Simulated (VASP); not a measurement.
# Lu2SiO5 (P6/mmm) in VASP: single point with PBE

Aim: the single point of Lu2SiO5 with PBE.

Everything below comes from runs of VASP 6.6.1. Logs are shortened: lines on timing, memory, paths and dates and some standing lists are left out, and cuts for length are marked.

## Step 1: The cell of the first run

The structure is hexagonal, space group P6/mmm (No. 191). Conventional cell: a = 5.012 Å, b = 5.012 Å, c = 4.865 Å, α = 90.00°, β = 90.00°, γ = 120.00°. Within 3.8 Å of Lu (site symmetry -6m2) lie 12 O at 2.83 to 3.04 Å and 3 Lu at 2.89 Å and 6 Si at 3.78 Å. Within 2.0 Å of Si (site symmetry 6/mmm) lie 2 O at 1.49 Å. O (site symmetry mmm) has 8 O at 2.51 to 2.92 Å and 2 Si at 2.51 Å and 4 Lu at 2.83 Å within 3.3 Å. Within 2.0 Å of O (site symmetry 6mm) lie 1 Si at 1.49 Å and 1 O at 1.88 Å.

The cell was generated, and may not be a known phase.

## Step 2: Single point, PBE

Input file INCAR:

```
ALGO     = Normal         # electronic algorithm
EDIFF    = 1E-6           # SCF threshold, eV
ENCUT    = 600            # plane-wave cutoff, eV
GGA      = PE             # functional
GGA_COMPAT= F            
ISIF     = 2              # what is computed and relaxed
ISMEAR   = 0              # smearing method
LASPH    = T              # aspherical terms in the spheres
LCHARG   = F              # write CHGCAR
LREAL    = F              # projectors in reciprocal space
LWAVE    = F              # write WAVECAR
NBANDS   = 52             # bands
NELM     = 120            # most SCF steps
PREC     = Accurate       # precision mode
SIGMA    = 0.15           # smearing width, eV
```

Input file KPOINTS:

```
k-points
0
Gamma
  3 3 2
```

Input file POSCAR:

```
Lu2SiO5
1.0
    5.0124146845      0.0000000000      0.0000000000
   -2.5062073422      4.3408784511      0.0000000000
    0.0000000000      0.0000000000      4.8654058888
Lu Si O
2 1 5
Direct
    0.3333333333      0.6666666667      0.0000000000
    0.6666666667      0.3333333333      0.0000000000
    0.0000000000      0.0000000000      0.5000000000
    0.5000000000      0.0000000000      0.5000000000
    0.0000000000      0.5000000000      0.5000000000
    0.5000000000      0.5000000000      0.5000000000
    0.0000000000      0.0000000000      0.1937020788
    0.0000000000      0.0000000000      0.8062979212
```

Potentials or basis: VASP PAW PBE potentials, release 64 (Lu, Si, O).

On the command line:

```sh
cat potpaw_PBE.64/Lu/POTCAR potpaw_PBE.64/Si/POTCAR potpaw_PBE.64/O/POTCAR > POTCAR
mpirun -np 1 vasp_std > vasp.out
```

OUTCAR:

```text
EDIFF = 1E-6
   ENCUT = 600
   GGA = PE
   ISIF = 2
   ISMEAR = 0
   LASPH = T
   LREAL = F
   NELM = 120
   PREC = Accurate

 ion  position               nearest neighbor table
   1  0.333  0.667  0.000-   4 2.83   4 2.83   5 2.83   5 2.83   6 2.83   6 2.83   2 2.89   2 2.89
                             2 2.89
   2  0.667  0.333  0.000-   4 2.83   4 2.83   5 2.83   5 2.83   6 2.83   6 2.83   1 2.89   1 2.89
                             1 2.89
   3  0.000  0.000  0.500-   7 1.49   8 1.49   5 2.51   5 2.51   4 2.51   4 2.51   6 2.51   6 2.51

   4  0.500  0.000  0.500-   3 2.51   3 2.51   1 2.83   1 2.83   2 2.83   2 2.83
   5  0.000  0.500  0.500-   3 2.51   3 2.51   1 2.83   1 2.83   2 2.83   2 2.83
   6  0.500  0.500  0.500-   3 2.51   3 2.51   1 2.83   1 2.83   2 2.83   2 2.83
   7  0.000  0.000  0.194-   3 1.49   8 1.88
   8  0.000  0.000  0.806-   3 1.49   7 1.88

  LATTYP: Found a hexagonal cell.
 ALAT       =     5.0124146845
 C/A-ratio  =     0.9706710628

  Lattice vectors:

 A1 = (   5.0124146845,   0.0000000000,   0.0000000000)
 A2 = (  -2.5062073422,   4.3408784511,   0.0000000000)
 A3 = (   0.0000000000,   0.0000000000,   4.8654058888)

Analysis of symmetry for initial positions (statically):
=====================================================================
 Subroutine PRICEL returns:
 Original cell was already a primitive cell.

 Routine SETGRP: Setting up the symmetry group for a
 hexagonal supercell.

 Subroutine GETGRP returns: Found 24 space group operations
 (whereof 24 operations were pure point group operations)
 out of a pool of 24 trial point group operations.

The static configuration has the point symmetry D_6h.

Analysis of symmetry for dynamics (positions and initial velocities):
=====================================================================
 Subroutine PRICEL returns:
 Original cell was already a primitive cell.

 Routine SETGRP: Setting up the symmetry group for a
 hexagonal supercell.

 Subroutine GETGRP returns: Found 24 space group operations
 (whereof 24 operations were pure point group operations)
 out of a pool of 24 trial point group operations.

The dynamic configuration has the point symmetry D_6h.

 Subroutine INISYM returns: Found 24 space group operations
 (whereof 24 operations are pure point group operations),
 and found     1 'primitive' translations

[... 83 lines left out ...]
   LSORBIT =      F    spin-orbit coupling
   LASPH  =      T    aspherical Exc in radial PAW
   ENCUT  =  600.0 eV  44.10 Ry    6.64 a.u.  10.01 10.01  9.72*2*pi/ulx,y,z
   NELM   =    120;   NELMIN=  2; NELMDL= -5     # of ELM steps
   EDIFF  = 0.1E-05   stopping-criterion for ELM
   LREAL  =      F    real-space projection
[... 7 lines left out ...]
   TEBEG  =    0.0;   TEEND  =   0.0 temperature during run
   PSTRESS=    0.0 pullay stress
   NELECT =      84.0000    total number of electrons
   NUPDOWN=      -1.0000    fix difference up-down
   EMIN   =  10.00;   EMAX   =-10.00  energy-range for DOS
   EFERMI =   0.00;   METHOD = LEGACY
   ISMEAR =     0;   SIGMA  =   0.15  broadening in eV -4-tet -1-fermi 0-gaus
   EFERMI_NEDOS =   21; number of points for ismear=-14 and -15
   IALGO  =     38    algorithm
   IMIX   =      4    mixing-type and parameters
     AMIX     =   0.40;   BMIX     =  1.00
     AMIX_MAG =   1.60;   BMIX_MAG =  1.00
  volume/ion in A,a.u.               =      13.23        89.30
  Fermi-wavevector in a.u.,A,eV,Ry     =   1.515607  2.864083 31.253474  2.297066
  Thomas-Fermi vector in A             =   2.625108
   LORBIT       =      0    0 simple, 1 ext, 2 COOP (PROOUT), +10 PAW based schemes
   GGA     = PE    functional components
   LHFCALC =     F    Hartree Fock is set to
   AEXX    =    0.0000 exact exchange contribution
   IVDW    =     0    specifies the selected vdW correction
   LEPSILON=     F    determine dielectric tensor
   LRPA    =     F    only Hartree local field effects (RPA)
 non-spin polarized calculation
 Gauss-broadening in eV      SIGMA  =   0.15
  energy-cutoff  :      600.00
  volume of cell :      105.86
 maximum number of plane-waves:      3576
   NGX = 21   NGY = 21   NGZ = 19

 number of electron      84.0000025 magnetization

 Free energy of the ion-electron system (eV)
  ---------------------------------------------------
  ext. energy  EPLUGINS =         0.00000000
  ---------------------------------------------------
  free energy    TOTEN  =       -44.59448422 eV

  energy without entropy =      -44.50668594  energy(sigma->0) =      -44.55058508

 E-fermi :   3.7816     XC(G=0): -11.1989

 val. band max:        3.7794921213   @ k =   0.3333   0.3333   0.5000
 cond. band min:       3.8408661266   @ k =   0.3333  -0.0000   0.5000
 fundamental gap:      0.0613740053
 Fermi energy:         3.7815506352

 k-point     1 :       0.0000    0.0000    0.0000
  band No.  band energies     occupation
      1     -53.7134      2.00000
      2     -53.5768      2.00000
      3     -24.8091      2.00000
      4     -24.8091      2.00000
      5     -24.1484      2.00000
      6     -23.9931      2.00000
[... 319 lines left out ...]
     51       9.2441      0.00000
     52       9.2862      0.00000

------------------------ aborting loop because EDIFF is reached ----------------------------------------

  FORCE on cell =-STRESS in cart. coord.  units (eV):
  Direction    XX          YY          ZZ          XY          YZ          ZX
  --------------------------------------------------------------------------------------
  -------------------------------------------------------------------------------------
  Total        0.2883536      0.2883536      0.6302000      0.0000000      0.0000000      0.0000000
  in kB        4.3640757      4.3640757      9.5377358      0.0000000      0.0000000      0.0000000
  external PRESSURE =       6.0886291 kB  Pullay stress =       0.0000000 kB

 VOLUME and BASIS-vectors are now :
 -----------------------------------------------------------------------------
  energy-cutoff  :      600.00
  volume of cell :      105.86
      direct lattice vectors                 reciprocal lattice vectors
     5.012414685  0.000000000  0.000000000     0.199504643  0.115184059  0.000000000
    -2.506207342  4.340878451  0.000000000     0.000000000  0.230368118  0.000000000
     0.000000000  0.000000000  4.865405889     0.000000000  0.000000000  0.205532698

 POSITION                                       TOTAL-FORCE (eV/Angst)
 -----------------------------------------------------------------------------------
     -0.00000      2.89392      0.00000        -0.000000     -0.000000     -0.000000
      2.50621      1.44696      0.00000         0.000000     -0.000000      0.000000
      0.00000      0.00000      2.43270        -0.000000     -0.000000      0.000000
      2.50621      0.00000      2.43270        -0.000000     -0.000000      0.000000
     -1.25310      2.17044      2.43270        -0.000000     -0.000000      0.000000
      1.25310      2.17044      2.43270        -0.000000     -0.000000      0.000000
      0.00000      0.00000      0.94244         0.000000      0.000000     -0.145696
      0.00000      0.00000      3.92297        -0.000000     -0.000000      0.145696
 -----------------------------------------------------------------------------------
    total drift:                                0.000000     -0.000000      0.000000

  FREE ENERGIE OF THE ION-ELECTRON SYSTEM (eV)
  ---------------------------------------------------
  free  energy   TOTEN  =       -44.5944842162 eV

  energy  without entropy=      -44.5066859450  energy(sigma->0) =      -44.55058508
```

Run time: 64 s. Hardware: 1 thread of Intel Xeon 8481C, shared host; peak memory 0.27 GiB.

What came out:

```
Free energy            : -44.5945 eV
Pressure               : 0.6 GPa
Largest force          : 0.146 eV/Å
Band gap on the k mesh : zero (bands 42 and 43 overlap by 0.28 eV)
```

Forces on the atoms (eV/Å):
```
Lu   0.000  0.000  0.000
Lu   0.000  0.000  0.000
Si   0.000  0.000  0.000
O    0.000  0.000  0.000
O    0.000  0.000  0.000
O    0.000  0.000  0.000
O    0.000  0.000 -0.146
O    0.000  0.000  0.146
```

Stress tensor (GPa, compression positive):
```
0.44 0.00 0.00
0.00 0.44 0.00
0.00 0.00 0.95
```

Caveat: the k points lie up to 0.65 Å⁻¹ apart; semilocal functionals underestimate gaps, and a narrow one can read as zero; spin-orbit coupling is left out, which moves the levels of the heavy elements.

The gap in the log of VASP goes by the Fermi energy; the results here count the filled bands.